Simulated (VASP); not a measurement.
Calculation: PBE GGA, VASP's PBE PAW potentials (set 64) (plane waves; VASP).

A VASP calculation is set up with these files.

INCAR:
```
ISIF  =  2
LCHARG  =  .FALSE.
NELM  =  100
LMAXMIX  =  6   ! l cut-off of mixed one-centre charges
LWAVE  =  .FALSE.
SYSTEM  =  Tm
ALGO  =  Normal
SIGMA  =  0.1   ! width (eV)
ENCUT  =  480   ! plane-wave cut-off (eV)
LREAL  =  .FALSE.   ! projection in real space or not
ISMEAR  =  1   ! Methfessel-Paxton
PREC  =  Accurate
LASPH  =  .TRUE.   ! aspherical one-centre terms
EDIFF  =  1E-7   ! SCF stop (eV)
GGA  =  PE   ! PBE
```

### KPOINTS
```
Automatic mesh
0
Gamma
12 12 6
0 0 0
```

POSCAR:
```
Tm
3.5859040
  0.5111237176  -0.8595070567   0.0000000000
  0.5111237176   0.8595070567   0.0000000000
  0.0000000000   0.0000000000   1.5862037175
Tm
2
direct
  0.3333330000   0.6666670000   0.2500000000
  0.6666670000   0.3333330000   0.7500000000
```

POTCAR, in this order: Tm_3 (PBE.64 set). Program: vasp_std.

The run wrote:

**OSZICAR**
```
       N       E                     dE             d eps       ncg     rms          rms(c)
DAV:   1     0.592662230004E+02    0.59266E+02   -0.81569E+03  4488   0.122E+03
DAV:   2    -0.460671770822E+01   -0.63873E+02   -0.62901E+02  4640   0.373E+02
DAV:   3    -0.880052720393E+01   -0.41938E+01   -0.38929E+01  7345   0.588E+01
DAV:   4    -0.892320393287E+01   -0.12268E+00   -0.11968E+00  7159   0.850E+00
DAV:   5    -0.892520276438E+01   -0.19988E-02   -0.19959E-02  6351   0.889E-01    0.226E+01
DAV:   6    -0.891179523309E+01    0.13408E-01   -0.38118E-02  6980   0.226E+00    0.134E+01
DAV:   7    -0.892018429456E+01   -0.83891E-02   -0.68018E-02  6699   0.296E+00    0.369E-01
DAV:   8    -0.891989977743E+01    0.28452E-03   -0.41043E-03  5750   0.573E-01    0.811E-02
DAV:   9    -0.891992359584E+01   -0.23818E-04   -0.28239E-04  7344   0.175E-01    0.325E-02
DAV:  10    -0.891991566222E+01    0.79336E-05   -0.35533E-05  6436   0.548E-02    0.437E-02
DAV:  11    -0.891991638763E+01   -0.72540E-06   -0.39561E-06  5672   0.189E-02    0.308E-03
DAV:  12    -0.891991665346E+01   -0.26583E-06   -0.32082E-07  4048   0.640E-03    0.493E-04
DAV:  13    -0.891991666009E+01   -0.66318E-08   -0.45622E-08  2811   0.356E-03
   1 F= -.89199167E+01 E0= -.89204656E+01  d E =0.164683E-02
```

File OUTCAR:
```
------------------------ aborting loop because EDIFF is reached ----------------------------------------
  FORCE on cell =-STRESS in cart. coord.  units (eV):
  Direction    XX          YY          ZZ          XY          YZ          ZX
  --------------------------------------------------------------------------------------
  Total       -1.1871295     -0.4767182     -1.1821242      0.0000000      0.0000000      0.0000000
  in kB      -29.5970385    -11.8853481    -29.4722488      0.0000000      0.0000000      0.0000000
  external PRESSURE =     -23.6515452 kB  Pullay stress =       0.0000000 kB
  volume of cell :       64.26
      direct lattice vectors                 reciprocal lattice vectors
     1.832840583 -3.082109793  0.000000000     0.272800594 -0.162226538  0.000000000
     1.832840583  3.082109793  0.000000000     0.272800594  0.162226538  0.000000000
     0.000000000  0.000000000  5.687974255     0.000000000  0.000000000  0.175809516
 POSITION                                       TOTAL-FORCE (eV/Angst)
 -----------------------------------------------------------------------------------
      1.83284      1.02737      1.42199         0.000000      0.030367     -0.000000
      1.83284     -1.02737      4.26598         0.000000     -0.030367      0.000000
 -----------------------------------------------------------------------------------
    total drift:                                0.000000      0.000000      0.000000
  FREE ENERGIE OF THE ION-ELECTRON SYSTEM (eV)
  ---------------------------------------------------
  free  energy   TOTEN  =        -8.9199166601 eV

  energy  without entropy=       -8.9215634862  energy(sigma->0) =       -8.92046560
```
(Selected blocks of OUTCAR.)

### OUTCAR
```
 val. band max:        2.6091834183   @ k =  -0.2500   0.0833   0.0000

 cond. band min:       2.6111970339   @ k =   0.4167   0.3333   0.3333


 Fermi energy:         2.6093996903

 k-point     1 :       0.0000    0.0000    0.0000
  band No.  band energies     occupation
      1     -23.1460      2.00000
      2     -22.7730      2.00000
      3     -22.7634      2.00000
      4     -22.7002      2.00000
      5     -22.6893      2.00000
      6     -22.6631      2.00000
      7      -2.9234      2.00000
      8       0.3876      2.00000
      9       3.2779     -0.00000
     10       4.3884     -0.00000
     11       4.8096      0.00000
     12       4.9026      0.00000
     13       5.0605      0.00000

 k-point     2 :       0.0833    0.0000    0.0000
  band No.  band energies     occupation
      1     -23.1362      2.00000
      2     -22.7907      2.00000
      3     -22.7719      2.00000
      4     -22.7187      2.00000
      5     -22.6942      2.00000
      6     -22.6678      2.00000
      7      -2.7711      2.00000
      8       0.5414      2.00000
      9       3.1568     -0.00000
     10       4.1059     -0.00000
     11       4.8566      0.00000
     12       4.9228      0.00000
     13       5.1885      0.00000

 k-point     3 :       0.1667   -0.0000    0.0000
  band No.  band energies     occupation
      1     -23.1084      2.00000
      2     -22.8442      2.00000
      3     -22.7895      2.00000
      4     -22.7742      2.00000
      5     -22.7021      2.00000
      6     -22.6819      2.00000
      7      -2.3307      2.00000
      8       0.9633      2.00000
      9       2.8493     -0.00360
     10       3.5543     -0.00000
     11       4.5236     -0.00000
     12       5.0642      0.00000
     13       5.2814      0.00000

 k-point     4 :       0.2500    0.0000    0.0000
  band No.  band energies     occupation
      1     -23.0664      2.00000
      2     -22.9183      2.00000
      3     -22.8490      2.00000
...
```

The 4f electrons are frozen in the core of the lanthanide potential, so 4f levels, which can set the real gap, and their magnetism are missing.

The compound is Tm in the hcp structure. This cell was strained or had an atom moved on purpose.
